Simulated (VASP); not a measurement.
These are rev-vdW-DF2, VASP's PBE PAW potentials (set 64) (plane waves; VASP) values and carry that method's errors.

The input files of a VASP run:

**INCAR**
```
ENCUT = 520
ZAB_VDW = -1.8867
ISMEAR = -5
AGGAC = 0.0
NEDOS = 601   ! DOS grid
LREAL = .FALSE.   ! projection in real space or not
ALGO = Normal   ! blocked Davidson
LASPH = .TRUE.   ! aspherical one-centre terms
LORBIT = 11
EDIFF = 1E-7
SYSTEM = Cr
LWAVE = .FALSE.
LUSE_VDW = .TRUE.
PARAM1 = 0.1234568
PARAM2 = 0.7114
PREC = Accurate
LMAXMIX = 4   ! l cut-off of mixed one-centre charges
LCHARG = .TRUE.
ISIF = 2   ! forces and stress, cell fixed
GGA = MK
NELM = 100   ! most electronic steps
```

File KPOINTS:
```
kpoints
0
G
  14 14 14
0 0 0
```

File POSCAR:
```
Cr
1
    2.8262203421     0.0000000000    -0.0000000000
    0.0000000000     2.8262203421     0.0000000000
   -0.0000000000    -0.0000000000     2.8262203421
Cr
2
Direct
  0.0000000000   0.0000000000   0.0000000000
  0.5000000000   0.5000000000   0.5000000000
```

POTCAR, in this order: Cr_pv (PBE.64 set). Program: vasp_std.

What VASP printed:

File OSZICAR:
```
       N       E                     dE             d eps       ncg     rms          rms(c)
DAV:   1     0.232646890786E+03    0.23265E+03   -0.14406E+04  3848   0.186E+03
DAV:   2    -0.931720175835E+01   -0.24196E+03   -0.24063E+03  4120   0.499E+02
DAV:   3    -0.170809029026E+02   -0.77637E+01   -0.77253E+01  5040   0.102E+02
DAV:   4    -0.171795536632E+02   -0.98651E-01   -0.98823E-01  4560   0.117E+01
DAV:   5    -0.171819890992E+02   -0.24354E-02   -0.24358E-02  5168   0.146E+00    0.188E+01
DAV:   6    -0.139956211604E+02    0.31864E+01   -0.18456E+01  4080   0.521E+01    0.257E+00
DAV:   7    -0.139660862522E+02    0.29535E-01   -0.16667E-01  4104   0.497E+00    0.153E+00
DAV:   8    -0.139460138285E+02    0.20072E-01   -0.20491E-02  4760   0.203E+00    0.135E-01
DAV:   9    -0.139459122530E+02    0.10158E-03   -0.20764E-03  4760   0.514E-01    0.778E-02
DAV:  10    -0.139459943189E+02   -0.82066E-04   -0.38763E-04  4504   0.250E-01    0.818E-02
DAV:  11    -0.139458897748E+02    0.10454E-03   -0.55613E-04  4088   0.288E-01    0.142E-02
DAV:  12    -0.139458896768E+02    0.98014E-07   -0.47937E-06  4888   0.235E-02    0.102E-02
DAV:  13    -0.139458906030E+02   -0.92612E-06   -0.63418E-07  4528   0.101E-02    0.758E-04
DAV:  14    -0.139458909873E+02   -0.38439E-06   -0.10404E-08  1968   0.111E-03    0.533E-04
DAV:  15    -0.139458908332E+02    0.15411E-06   -0.78680E-09  1992   0.101E-03    0.232E-04
DAV:  16    -0.139458907843E+02    0.48952E-07   -0.24577E-09  1960   0.385E-04
   1 F= -.13945891E+02 E0= -.13945891E+02  d E =0.000000E+00
```

File OUTCAR:
```
------------------------ aborting loop because EDIFF is reached ----------------------------------------
  FORCE on cell =-STRESS in cart. coord.  units (eV):
  Direction    XX          YY          ZZ          XY          YZ          ZX
  --------------------------------------------------------------------------------------
  Total        0.0426160      0.0426160      0.0426160      0.0000000      0.0000000     -0.0000000
  in kB        3.0245804      3.0245804      3.0245804      0.0000000      0.0000000     -0.0000000
  external PRESSURE =       3.0245804 kB  Pullay stress =       0.0000000 kB
  volume of cell :       22.57
      direct lattice vectors                 reciprocal lattice vectors
     2.826220342  0.000000000  0.000000000     0.353829454  0.000000000  0.000000000
     0.000000000  2.826220342  0.000000000     0.000000000  0.353829454  0.000000000
     0.000000000  0.000000000  2.826220342     0.000000000  0.000000000  0.353829454
 POSITION                                       TOTAL-FORCE (eV/Angst)
 -----------------------------------------------------------------------------------
      0.00000      0.00000      0.00000         0.000000      0.000000      0.000000
      1.41311      1.41311      1.41311        -0.000000     -0.000000     -0.000000
 -----------------------------------------------------------------------------------
    total drift:                                0.000000      0.000000     -0.000000
  FREE ENERGIE OF THE ION-ELECTRON SYSTEM (eV)
  ---------------------------------------------------
  free  energy   TOTEN  =       -13.9458907843 eV

  energy  without entropy=      -13.9458907843  energy(sigma->0) =      -13.94589078

 total charge

# of ion       s       p       d       tot
------------------------------------------
    1        0.429   6.420   4.257  11.106
    2        0.429   6.420   4.257  11.106
--------------------------------------------------
tot          0.858  12.841   8.514  22.213
```
(Selected blocks of OUTCAR.)

File OUTCAR:
```
 val. band max:       11.2994795266   @ k =   0.2143   0.1429   0.0714

 cond. band min:      11.1344383827   @ k =   0.2857   0.0000   0.0000


 Fermi energy:        11.1567721427

 k-point     1 :       0.0000    0.0000    0.0000
  band No.  band energies     occupation
      1     -32.0938      2.00000
      2     -32.0938      2.00000
      3     -32.0938      2.00000
      4     -31.4144      2.00000
      5     -31.4144      2.00000
      6     -31.4144      2.00000
      7       3.2835      2.00000
      8       6.7300      2.00000
      9       6.7300      2.00000
     10      10.2087      2.00000
     11      10.2087      2.00000
     12      10.2087      2.00000
     13      12.3379      0.00000
     14      12.3379      0.00000
     15      13.6762      0.00000
     16      13.6763      0.00000

 k-point     2 :       0.0714    0.0000    0.0000
  band No.  band energies     occupation
      1     -32.0945      2.00000
      2     -32.0848      2.00000
      3     -32.0848      2.00000
      4     -31.4327      2.00000
      5     -31.4224      2.00000
      6     -31.4224      2.00000
      7       3.3986      2.00000
      8       6.7894      2.00000
      9       6.7981      2.00000
     10      10.2034      2.00000
     11      10.2034      2.00000
     12      10.2477      2.00000
     13      12.2557      0.00000
     14      12.3691      0.00000
     15      13.5246      0.00000
     16      13.5246      0.00000

 k-point     3 :       0.1429    0.0000    0.0000
  band No.  band energies     occupation
      1     -32.0952      2.00000
      2     -32.0582      2.00000
      3     -32.0582      2.00000
      4     -31.4849      2.00000
      5     -31.4460      2.00000
      6     -31.4460      2.00000
      7       3.7367      2.00000
      8       6.9659      2.00000
      9       6.9880      2.00000
     10      10.1933      2.00000
     11      10.1934      2.00000
     12      10.3635      2.00000
     13      12.0148      0.00000
...
```

For a metal the tetrahedron method with Blöchl corrections gives inexact stress and forces.

The crystal is bcc Cr in its two-atom cubic cell, which could hold antiferromagnetic order but is non-magnetic here. It was relaxed first, which changed the volume by -5 %. The run is not spin-polarised, so no magnetic state was tried.
